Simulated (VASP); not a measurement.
VASP runs on ZrSi$_{2}$ (space group Cmcm) share one base input (PBE GGA, plane waves, VASP's PBE PAW potentials (set 64)) and change the settings named in each case.

**POSCAR**
```
ZrSi2
1
    1.8417400000    -7.4355700000     0.0000000000
    1.8417400000     7.4355700000     0.0000000000
    0.0000000000     0.0000000000     3.6732500000
Zr Si
2 4
Direct
  0.8940900000   0.1059100000   0.7500000000
  0.1059100000   0.8940900000   0.2500000000
  0.4485400000   0.5514600000   0.2500000000
  0.5514600000   0.4485400000   0.7500000000
  0.2502500000   0.7497500000   0.7500000000
  0.7497500000   0.2502500000   0.2500000000
```

### KPOINTS
```
Automatic mesh
0
Gamma
7 7 7
0 0 0
```

INCAR:
```
# general
SYSTEM  = ZrSi2
PREC    = Accurate
ENCUT   = 300   # plane-wave cut-off (eV)
LREAL   = .FALSE.
LASPH   = .TRUE.

# electronic loop
EDIFF   = 1E-6
NELM    = 100   # most electronic steps
ALGO    = Normal
LMAXMIX = 4

# smearing
ISMEAR  = 0   # Gaussian
SIGMA   = 0.1   # width (eV)

# functional
GGA     = PE   # PBE

# ions
ISIF    = 2   # forces and stress, cell fixed

# output
LWAVE   = .FALSE.
LCHARG  = .FALSE.
```

POTCAR, in this order: Zr_sv Si (PBE.64 set). Program: vasp_std.

| change | E(σ→0) (eV/atom) | pressure (GPa) | largest force (eV/Å) | −TS (eV) |
|---|---|---|---|---|
| base run | -7.1151 | 0.35 | 0.183 | -0.0036 |
| GGA removed, POTCAR Zr_sv Si (LDA.64 set) | -7.8161 | -5.55 | 0.147 | -0.0035 |
| GGA_COMPAT = .FALSE., LNONCOLLINEAR = .TRUE., LSORBIT = .TRUE., MAGMOM = 0.0 0.0 0.0 0.0 0.0 0.0 0.0 0.0 0.0 0.0 0.0 0.0 0.0 0.0 0.0 0.0 0.0 0.0, program vasp_ncl | -7.1386 | ___ | ___ | -0.0036 |
| KPOINTS 1×1×1 Γ-centred mesh | -5.5596 | 17.08 | 5.363 | 0.0000 |

Question: What belongs in the gaps?

Answer: 
- GGA_COMPAT = .FALSE., LNONCOLLINEAR = .TRUE., LSORBIT = .TRUE., MAGMOM = 0.0 0.0 0.0 0.0 0.0 0.0 0.0 0.0 0.0 0.0 0.0 0.0 0.0 0.0 0.0 0.0 0.0 0.0, program vasp_ncl, pressure (GPa): 0.34
- GGA_COMPAT = .FALSE., LNONCOLLINEAR = .TRUE., LSORBIT = .TRUE., MAGMOM = 0.0 0.0 0.0 0.0 0.0 0.0 0.0 0.0 0.0 0.0 0.0 0.0 0.0 0.0 0.0 0.0 0.0 0.0, program vasp_ncl, largest force (eV/Å): 0.184

Energies of different potentials or functionals have different zeros.  At 300 eV the pressure can carry a Pulay error.

Left out are runs that ran out of time, are held back, or changed the cell or the kind of run, fixed moments of cells without a moment, rows past the twelfth, gaps on odd meshes, pressures of charged cells and columns that move by less than the noise.

The structure comes from a computed database's ZrSi2 entry (Cmcm). The cell was not relaxed at this level, forces remain on its atoms.
